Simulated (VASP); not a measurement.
## A single sheet of Nb2CuS4 in VASP

Aim: model a single sheet of Nb2CuS4 by a slab and find how far its highest filled level lies below the vacuum.

Main program and level: VASP 6.6.1; PBEsol, spin-polarised, with small moments to start from; plane waves and PAW (S, Nb_pv, Cu).

## Step 1: Set-up

The cell holds 7 atoms: 4 S, 2 Nb and 1 Cu. Cell: a = 3.393 Å, b = 3.393 Å, c = 24.641 Å, α = 90.0°, β = 90.0°, γ = 120.0°. It derives from Nb2CuS4. 1 sheet cut from a layered arrangement of the crystal. Vacuum lies along c.

## Step 2: Surface relaxation

All atoms relax at the fixed cell.

The input, INCAR:

```
SYSTEM = Nb2CuS4
PREC = Normal
ENCUT = 300
EDIFF = 1E-05
NELM = 120
ISMEAR = 0
SIGMA = 0.05
LREAL = .FALSE.
ALGO = Fast
GGA = PS
NBANDS = 42
ISPIN = 2
MAGMOM = 0.6 0.6 0.6 0.6 0.6 0.6 0.6
LMAXMIX = 4
LORBIT = 11
LWAVE = .FALSE.
LCHARG = .FALSE.
KPAR = 4
IBRION = 2
NSW = 40
ISIF = 2
EDIFFG = -0.03
POTIM = 0.4
MAXMIX = 40
IDIPOL = 3
LDIPOL = .TRUE.
DIPOL = 0.5 0.5 0.502
```

The input, POSCAR:

```
Nb2CuS4
1.0
    3.3928770500      0.0000000000      0.0000000000
   -1.6964385250      2.9383177170      0.0000000000
    0.0000000000      0.0000000000     24.6409346358
S Nb Cu
4 2 1
Direct
    0.0000000000      0.0000000000      0.6956284280
    0.0000000000      0.0000000000      0.5683436430
    0.3333333330      0.6666666670      0.4291603510
    0.3333333330      0.6666666670      0.3043715720
    0.3333333330      0.6666666670      0.6340178640
    0.0000000000      0.0000000000      0.3656436400
    0.3333333330      0.6666666670      0.5180869570
```

The input, KPOINTS:

```
Automatic mesh
0
Gamma
9 9 1
0 0 0
```

PAW data sets: S, Nb_pv and Cu (PBE family, release 64).

Run with:

```sh
mpirun -np 4 vasp_std
```

The program printed:

```text
[banner, memory and clock lines left out]
running    4 mpi-ranks, on    1 nodes
 distrk:  each k-point on    1 cores,    4 groups
 distr:  one band on    1 cores,    1 groups

 POSCAR found type information on POSCAR S NbCu
 POSCAR found :  3 types and       7 ions
|                                                                             |
|               ----> ADVICE to this user running VASP <----                  |
|                                                                             |
|     You enforced a specific xc type in the INCAR file but a different       |
|     [... a line on the potential file left out ...]
|     I HOPE YOU KNOW WHAT YOU ARE DOING!                                     |
|                                                                             |

 LDA part: xc-table for (Slater+PW92), standard interpolation
 POSCAR, INCAR and KPOINTS ok, starting setup
 FFT: planning ... GRIDC
 FFT: planning ... GRID_SOFT
 FFT: planning ... GRID
 WAVECAR not read
 entering main loop
       N       E                     dE             d eps       ncg     rms          rms(c)
DAV:   1     0.433903801605E+03    0.43390E+03   -0.19456E+04  2264   0.818E+02
DAV:   2     0.101320821519E+01   -0.43289E+03   -0.40749E+03  2400   0.366E+02
DAV:   3    -0.524396601164E+02   -0.53453E+02   -0.51889E+02  3108   0.113E+02
DAV:   4    -0.548098943928E+02   -0.23702E+01   -0.23420E+01  3184   0.294E+01
DAV:   5    -0.548643294414E+02   -0.54435E-01   -0.54347E-01  3192   0.466E+00    0.378E+01
RMM:   6    -0.575319536640E+02   -0.26676E+01   -0.68607E+01  2553   0.590E+01    0.228E+01
RMM:   7    -0.669670047468E+02   -0.94351E+01   -0.37876E+01  2248   0.433E+01    0.250E+01
RMM:   8    -0.674026331003E+02   -0.43563E+00   -0.95770E+00  2403   0.147E+01    0.256E+01
RMM:   9    -0.526987899552E+02    0.14704E+02   -0.49433E+00  2295   0.128E+01    0.141E+01
RMM:  10    -0.509671652616E+02    0.17316E+01   -0.16748E+00  2087   0.105E+01    0.960E+00
RMM:  11    -0.492824829504E+02    0.16847E+01   -0.27945E+00  2082   0.139E+01    0.518E+00
RMM:  12    -0.492408194623E+02    0.41663E-01   -0.87772E-01  2426   0.378E+00    0.409E+00
RMM:  13    -0.491907687761E+02    0.50051E-01   -0.18947E-01  2426   0.202E+00    0.343E+00
RMM:  14    -0.493249800036E+02   -0.13421E+00   -0.90451E-02  2186   0.179E+00    0.252E+00
RMM:  15    -0.497741970908E+02   -0.44922E+00   -0.60216E-01  2681   0.311E+00    0.208E+00
RMM:  16    -0.498665830695E+02   -0.92386E-01   -0.10266E-01  2592   0.119E+00    0.217E+00
RMM:  17    -0.499441897794E+02   -0.77607E-01   -0.29491E-02  2324   0.874E-01    0.170E+00
RMM:  18    -0.501997087323E+02   -0.25552E+00   -0.16635E-01  2544   0.122E+00    0.126E+00
RMM:  19    -0.502780261641E+02   -0.78317E-01   -0.32841E-02  2432   0.632E-01    0.118E+00
RMM:  20    -0.502866735797E+02   -0.86474E-02   -0.80332E-03  2345   0.432E-01    0.831E-01
RMM:  21    -0.503018083922E+02   -0.15135E-01   -0.29820E-02  2605   0.799E-01    0.441E-01
RMM:  22    -0.503066963079E+02   -0.48879E-02   -0.11141E-02  2523   0.425E-01    0.464E-01
RMM:  23    -0.503042071011E+02    0.24892E-02   -0.16448E-03  2260   0.237E-01    0.286E-01
RMM:  24    -0.503026583200E+02    0.15488E-02   -0.24981E-03  2292   0.245E-01    0.839E-02
RMM:  25    -0.503035973482E+02   -0.93903E-03   -0.68120E-04  2233   0.923E-02    0.561E-02
RMM:  26    -0.503056242919E+02   -0.20269E-02   -0.22503E-04  2220   0.642E-02    0.502E-02
RMM:  27    -0.503074791102E+02   -0.18548E-02   -0.78944E-05  1722   0.389E-02    0.446E-02
RMM:  28    -0.503093948482E+02   -0.19157E-02   -0.48978E-05  1590   0.314E-02    0.343E-02
RMM:  29    -0.503125944906E+02   -0.31996E-02   -0.13669E-04  1836   0.406E-02    0.223E-02
RMM:  30    -0.503148160121E+02   -0.22215E-02   -0.12022E-04  1809   0.414E-02    0.167E-02
[...]
RMM:  34    -0.503160950739E+02    0.24506E-04   -0.94173E-06  1312   0.191E-02    0.118E-02
RMM:  35    -0.503161090639E+02   -0.13990E-04   -0.52879E-06  1259   0.167E-02    0.853E-03
RMM:  36    -0.503161864238E+02   -0.77360E-04   -0.93593E-06  1349   0.181E-02    0.915E-03
RMM:  37    -0.503162571768E+02   -0.70753E-04   -0.33286E-06  1331   0.167E-02    0.774E-03
RMM:  38    -0.503163016517E+02   -0.44475E-04   -0.24009E-06  1214   0.920E-03    0.677E-03
RMM:  39    -0.503163365513E+02   -0.34900E-04   -0.21363E-06  1297   0.116E-02    0.650E-03
RMM:  40    -0.503163661026E+02   -0.29551E-04   -0.17909E-06  1220   0.888E-03    0.449E-03
RMM:  41    -0.503164065827E+02   -0.40480E-04   -0.17361E-06  1202   0.856E-03    0.514E-03
RMM:  42    -0.503164459234E+02   -0.39341E-04   -0.21287E-06  1189   0.911E-03    0.366E-03
RMM:  43    -0.503164631342E+02   -0.17211E-04   -0.18298E-06  1200   0.938E-03    0.446E-03
RMM:  44    -0.503164739085E+02   -0.10774E-04   -0.13918E-06  1171   0.811E-03    0.274E-03
RMM:  45    -0.503164778700E+02   -0.39615E-05   -0.89288E-07  1132   0.683E-03
   1 F= -.50316478E+02 E0= -.50313613E+02  d E =-.503165E+02  mag=     0.0505
 curvature:   0.00 expect dE= 0.000E+00 dE for cont linesearch  0.000E+00
 trial: gam= 0.00000 g(F)=  0.527E-02 g(S)=  0.000E+00 ort = 0.000E+00 (trialstep = 0.100E+01)
 search vector abs. value=  0.527E-02
 bond charge predicted
       N       E                     dE             d eps       ncg     rms          rms(c)
DAV:   1    -0.503154689869E+02    0.10049E-02   -0.31685E-01  2530   0.407E+00    0.260E-01
RMM:   2    -0.503117319681E+02    0.37370E-02   -0.45366E-02  2634   0.133E+00    0.358E-01
RMM:   3    -0.503196083804E+02   -0.78764E-02   -0.99063E-03  2682   0.517E-01    0.221E-01
RMM:   4    -0.503200468322E+02   -0.43845E-03   -0.13066E-03  2659   0.197E-01    0.211E-01
RMM:   5    -0.503196944071E+02    0.35243E-03   -0.28838E-04  2269   0.105E-01    0.170E-01
RMM:   6    -0.503191289599E+02    0.56545E-03   -0.31886E-04  2189   0.961E-02    0.908E-02
RMM:   7    -0.503194810620E+02   -0.35210E-03   -0.92335E-05  1875   0.474E-02    0.666E-02
RMM:   8    -0.503197318436E+02   -0.25078E-03   -0.25935E-05  1474   0.361E-02    0.451E-02
RMM:   9    -0.503198664807E+02   -0.13464E-03   -0.14824E-05  1388   0.263E-02    0.335E-02
RMM:  10    -0.503200889333E+02   -0.22245E-03   -0.21499E-05  1435   0.232E-02    0.271E-02
RMM:  11    -0.503202129623E+02   -0.12403E-03   -0.98903E-06  1363   0.233E-02    0.208E-02
RMM:  12    -0.503202540224E+02   -0.41060E-04   -0.38619E-06  1333   0.168E-02    0.176E-02
RMM:  13    -0.503203291589E+02   -0.75137E-04   -0.23226E-06  1316   0.109E-02    0.117E-02
RMM:  14    -0.503203580591E+02   -0.28900E-04   -0.13143E-06  1260   0.801E-03    0.793E-03
RMM:  15    -0.503203672441E+02   -0.91850E-05   -0.79257E-07  1098   0.618E-03
   2 F= -.50320367E+02 E0= -.50317693E+02  d E =-.388937E-02  mag=     0.1029
[... from here on, the cycles between the ionic steps are left out ...]
   3 F= -.50321447E+02 E0= -.50319015E+02  d E =-.496894E-02  mag=     0.1336
   4 F= -.50323292E+02 E0= -.50320947E+02  d E =-.184551E-02  mag=     0.1597
   5 F= -.50323044E+02 E0= -.50320617E+02  d E =-.159732E-02  mag=     0.1541
   6 F= -.50323198E+02 E0= -.50320739E+02  d E =-.175107E-02  mag=     0.1457
   7 F= -.50323760E+02 E0= -.50321195E+02  d E =-.231282E-02  mag=     0.1420
   8 F= -.50325557E+02 E0= -.50322924E+02  d E =-.179775E-02  mag=     0.1307
   9 F= -.50327524E+02 E0= -.50324891E+02  d E =-.376430E-02  mag=     0.1344
  10 F= -.50328211E+02 E0= -.50325643E+02  d E =-.687443E-03  mag=     0.1345
 trial-energy change:   -0.000687  1 .order   -0.000670   -0.001946    0.000606
 step:   1.3083(harm=  1.3083)  dis= 0.00535  next Energy=   -50.328266 (dE=-0.742E-03)
 bond charge predicted
       N       E                     dE             d eps       ncg     rms          rms(c)
DAV:   1    -0.503278659931E+02    0.33618E-03   -0.28792E-02  2410   0.125E+00    0.699E-02
RMM:   2    -0.503281598895E+02   -0.29390E-03   -0.35920E-03  2695   0.347E-01    0.241E-02
RMM:   3    -0.503282495030E+02   -0.89614E-04   -0.71738E-04  2437   0.131E-01    0.724E-03
RMM:   4    -0.503282739880E+02   -0.24485E-04   -0.79462E-05  1804   0.663E-02    0.425E-03
RMM:   5    -0.503282863245E+02   -0.12337E-04   -0.15840E-05  1405   0.345E-02    0.276E-03
RMM:   6    -0.503282901570E+02   -0.38325E-05   -0.52313E-06  1337   0.188E-02
  11 F= -.50328290E+02 E0= -.50325710E+02  d E =-.766230E-03  mag=     0.1348
 curvature:  -1.31 expect dE=-0.158E-03 dE for cont linesearch -0.230E-05
 trial: gam= 0.07107 g(F)=  0.121E-03 g(S)=  0.000E+00 ort = 0.631E-04 (trialstep = 0.163E+01)
 search vector abs. value=  0.141E-03
 reached required accuracy - stopping structural energy minimisation
```

Wall time 3.2 min (4 MPI ranks of AMD EPYC 7R43, shared host); peak memory 0.79 GiB.

Lines that name or quote the potential files are left out of all logs, and their timing lines are given in words.

From OUTCAR (step 2):

```text
ion  position               nearest neighbor table
   1  0.000  0.000  0.696-   5 2.48   5 2.48   5 2.48
   2  0.000  0.000  0.568-   7 2.32   7 2.32   7 2.32   5 2.54   5 2.54   5 2.54
   3  0.333  0.667  0.429-   7 2.19   6 2.51   6 2.51   6 2.51
   4  0.333  0.667  0.304-   6 2.47   6 2.47   6 2.47
   5  0.333  0.667  0.634-   1 2.48   1 2.48   1 2.48   2 2.54   2 2.54   2 2.54   7 2.86
   6  0.000  0.000  0.366-   4 2.47   4 2.47   4 2.47   3 2.51   3 2.51   3 2.51
   7  0.333  0.667  0.518-   3 2.19   2 2.32   2 2.32   2 2.32   5 2.86

  LATTYP: Found a hexagonal cell.
 ALAT       =     3.3928770500
 C/A-ratio  =     7.2625486490

 Subroutine GETGRP returns: Found  6 space group operations
 (whereof  6 operations were pure point group operations)

The static configuration has the point symmetry C_3v.

 Found     12 irreducible k-points:

   k-points           NKPTS =     12   k-points in BZ     NKDIM =     12   number of bands    NBANDS=     42

   dimension x,y,z NGX =    14 NGY =   14 NGZ =  108
   dimension x,y,z NGXF=    28 NGYF=   28 NGZF=  216

   ENCUT  =  300.0 eV  22.05 Ry    4.70 a.u.   4.79  4.79 34.80*2*pi/ulx,y,z

   NELECT =      57.0000    total number of electrons

 k-points in reciprocal lattice and weights: Automatic mesh
   0.00000000  0.00000000  0.00000000       0.012
   0.11111111 -0.00000000  0.00000000       0.074
   0.22222222 -0.00000000  0.00000000       0.074
   0.33333333  0.00000000  0.00000000       0.074
   0.44444444 -0.00000000  0.00000000       0.074
   0.11111111  0.11111111  0.00000000       0.074
   0.22222222  0.11111111  0.00000000       0.148
   0.33333333  0.11111111  0.00000000       0.148
   0.44444444  0.11111111  0.00000000       0.074
   0.22222222  0.22222222  0.00000000       0.074
   0.33333333  0.22222222  0.00000000       0.148
   0.33333333  0.33333333  0.00000000       0.025

 dipolmoment           0.000000      0.000000      0.008895 electrons x Angstroem

 average (electrostatic) potential at core
       1 -91.3361       2 -92.7135       3 -92.0372       4 -91.4174       5 -40.9492
       6 -40.8817       7 -71.2627

 E-fermi :  -0.2318

 spin component 1
 k-point     1 :       0.0000    0.0000    0.0000
  band No.  band energies     occupation
    ...
     23      -2.0160      1.00000
     24      -2.0159      1.00000
     25      -1.5482      1.00000
     26      -1.5482      1.00000
     27      -1.3736      1.00000
     28       0.2651      0.00000
     29       0.8430      0.00000
     30       1.8981      0.00000
     31       1.8982      0.00000
     32       2.1998      0.00000
    ...

 k-point     2 :       0.1111   -0.0000    0.0000
  band No.  band energies     occupation
    ...
     23      -2.4809      1.00000
     24      -2.2367      1.00000
     25      -1.7776      1.00000
     26      -1.6918      1.00000
     27      -1.0394      1.00000
     28       0.1704      0.00000
     29       0.4938      0.00000
     30       1.7557      0.00000
     31       1.9218      0.00000
     32       2.0617      0.00000
    ...

 k-point     3 :       0.2222   -0.0000    0.0000
  band No.  band energies     occupation
    ...
     25      -2.0340      1.00000
     26      -1.8159      1.00000
     27      -1.1238      1.00000
     28      -0.3009      0.97468
     29      -0.2575      0.76684
     30       1.5670      0.00000
     31       1.8289      0.00000
     32       2.3062      0.00000
     33       2.3075      0.00000
     34       2.5088      0.00000
    ...

 k-point     4 :       0.3333    0.0000    0.0000
  band No.  band energies     occupation
    ...
     25      -2.1586      1.00000
     26      -1.6053      1.00000
     27      -1.4679      1.00000
     28      -0.8285      1.00000
     29      -0.6847      1.00000
     30       1.8026      0.00000
     31       1.9065      0.00000
     32       2.2583      0.00000
     33       2.5332      0.00000
     34       2.7624      0.00000
    ...

 k-point     5 :       0.4444   -0.0000    0.0000
  band No.  band energies     occupation
    ...
     25      -2.0163      1.00000
     26      -1.8462      1.00000
     27      -1.4114      1.00000
     28      -0.7455      1.00000
     29      -0.6457      1.00000
     30       2.1889      0.00000
     31       2.2237      0.00000
     32       2.3458      0.00000
     33       2.6108      0.00000
     34       2.7436      0.00000
    ...

 k-point     6 :       0.1111    0.1111    0.0000
  band No.  band energies     occupation
    ...
     23      -2.5915      1.00000
     24      -2.4293      1.00000
     25      -1.9019      1.00000
     26      -1.8183      1.00000
     27      -0.9625      1.00000
     28      -0.1150      0.00048
     29      -0.0431      0.00000
     30       1.4395      0.00000
     31       1.9120      0.00000
     32       2.1698      0.00000
    ...

  Total       -2.8890857     -2.8890857     -0.7218833      0.0000000      0.0000000     -0.0000000
  in kB      -18.8428660    -18.8428660     -4.7081852      0.0000000      0.0000000     -0.0000000
  external PRESSURE =     -14.1313057 kB  Pullay stress =       0.0000000 kB

  energy-cutoff  :      300.00
  volume of cell :      245.65
      direct lattice vectors                 reciprocal lattice vectors
     3.392877050  0.000000000  0.000000000     0.294735113  0.170165397  0.000000000
    -1.696438525  2.938317717  0.000000000     0.000000000  0.340330793  0.000000000
     0.000000000  0.000000000 24.640934636     0.000000000  0.000000000  0.040582876

 POSITION                                       TOTAL-FORCE (eV/Angst)
 -----------------------------------------------------------------------------------
      3.39288      0.00000     17.09413         0.000000      0.000000     -0.016297
      0.00000      0.00000     13.98860         0.000000      0.000000     -0.025712
     -0.00000      1.95888     10.59145         0.000000      0.000000     -0.000632
     -0.00000      1.95888      7.54867        -0.000000     -0.000000      0.025752
     -0.00000      1.95888     15.58037         0.000000      0.000000      0.023817
      0.00000      0.00000      9.04747         0.000000      0.000000     -0.025258
     -0.00000      1.95888     12.76841        -0.000000      0.000000      0.018331
 -----------------------------------------------------------------------------------
    total drift:                                0.000514      0.000560      0.009726

  FREE ENERGIE OF THE ION-ELECTRON SYSTEM (eV)
  ---------------------------------------------------
  free  energy   TOTEN  =       -50.3282901570 eV

  energy  without entropy=      -50.3231291224  energy(sigma->0) =      -50.32570964

 reached required accuracy - stopping structural energy minimisation

 vacuum level on the upper side and lower side of the slab         5.702         5.553

 total charge
# of ion       s       p       d       tot
------------------------------------------
    1        1.348   2.345   0.000   3.693
    2        1.306   2.411   0.000   3.716
    3        1.315   2.408   0.000   3.723
    4        1.347   2.352   0.000   3.699
    5        0.319   6.372   3.035   9.726
    6        0.328   6.390   3.016   9.734
    7        0.408   0.412   9.245  10.065
--------------------------------------------------
tot          6.371  22.689  15.296  44.355

 magnetization (x)
# of ion       s       p       d       tot
------------------------------------------
    1       -0.000   0.000   0.000   0.000
    2       -0.000   0.000   0.000   0.000
    3       -0.000   0.001   0.000   0.001
    4        0.000   0.006   0.000   0.006
    5        0.000   0.000   0.008   0.008
    6        0.001   0.002   0.085   0.088
    7        0.000   0.000   0.002   0.002
--------------------------------------------------
tot          0.002   0.009   0.095   0.105

[... 6 further parts left out ...]
```

LASPH is off, so gradient terms of the non-spherical density inside the spheres are left out; for open d or f shells this can shift gaps and moments. The PAW data sets were made with PBE, which is usual practice but a small mismatch for other functionals. The run keeps the 6 symmetry operations of its start, so it cannot find a distortion of lower symmetry.

Step by step:

| step | energy less that of the first step (eV) | largest force (eV/Å) |
| --- | --- | --- |
| 1 | 0.0000 | 0.1774 |
| 2 | -0.0039 | 0.1410 |
| 3 | -0.0050 | 0.1685 |
| 4 | -0.0068 | 0.1046 |
| 5 | -0.0066 | 0.1984 |
| 6 | -0.0067 | 0.1495 |
| 7 | -0.0073 | 0.1696 |
| 8 | -0.0091 | 0.1120 |
| 9 | -0.0110 | 0.0961 |
| 10 | -0.0117 | 0.0646 |
| 11 | -0.0118 | 0.0258 |

The atoms that moved most (Å):

| atom | dx | dy | dz | length |
| --- | --- | --- | --- | --- |
| S4 | 0.000 | 0.000 | 0.049 | 0.049 |
| S1 | 0.000 | 0.000 | -0.047 | 0.047 |
| Nb5 | 0.000 | 0.000 | -0.042 | 0.042 |
| Nb6 | 0.000 | 0.000 | 0.038 | 0.038 |
| S3 | 0.000 | 0.000 | 0.017 | 0.017 |
| S2 | 0.000 | 0.000 | -0.016 | 0.016 |

The relaxed structure:

```
S Nb Cu
1.0
     3.39288    0.00000    0.00000
    -1.69644    2.93832    0.00000
     0.00000    0.00000   24.64093
S Nb Cu
4 2 1
Direct
  0.00000 0.00000 0.69373
  0.00000 0.00000 0.56770
  0.33333 0.66667 0.42983
  0.33333 0.66667 0.30635
  0.33333 0.66667 0.63230
  0.00000 0.00000 0.36717
  0.33333 0.66667 0.51818
```

This step gave:

| Quantity | Value |
| --- | --- |
| electronic cycles | 141 |
| electrons | 57 |
| free energy (TOTEN) | -50.3283 eV |
| energy at zero smearing | -50.3257 eV |
| Fermi energy | -0.2318 eV |
| moment of the cell, from the last line of the log | 0.1348 μB |
| labelled metallic, from the levels on this mesh | yes |
| dipole moment | 0, 0, 0.008895 e·Å |

Spin moment in the PAW sphere by atom:

| atom | spin moment in the PAW sphere (μB) |
| --- | --- |
| S1 | 0.0000 |
| S2 | 0.0000 |
| S3 | 0.0010 |
| S4 | 0.0060 |
| Nb5 | 0.0080 |
| Nb6 | 0.0880 |
| Cu7 | 0.0020 |

The run ended after 11 ionic steps, 0.012 eV below its first step, once the forces on the free atoms met EDIFFG = -0.03.

Only the dipole across the slab is computed (IDIPOL = 3); zeros along the plane are no results.

[end of part 1 of 3]

[Lines on the potential files, build, host, timing and source positions are cut from VASP's logs without a mark.]

[Logs are printed without paths, hosts, clocks, repeated set-up lines and the standing remarks that a program may print on its own settings, such as how far it seeks lower states.]

[Hosts, paths, dates, database ids (printed as entryN), source tags and the programs' standing remarks are cut or masked in the printed files.]

[In band tables of VASP the shares of atoms and orbitals are scaled to a sum of 1 inside the atoms' spheres.]

[Runs that stopped without an error message from VASP are left out.]

[VASP counts the dipole in electrons times Å, so a positive number points the physical dipole along −c.]
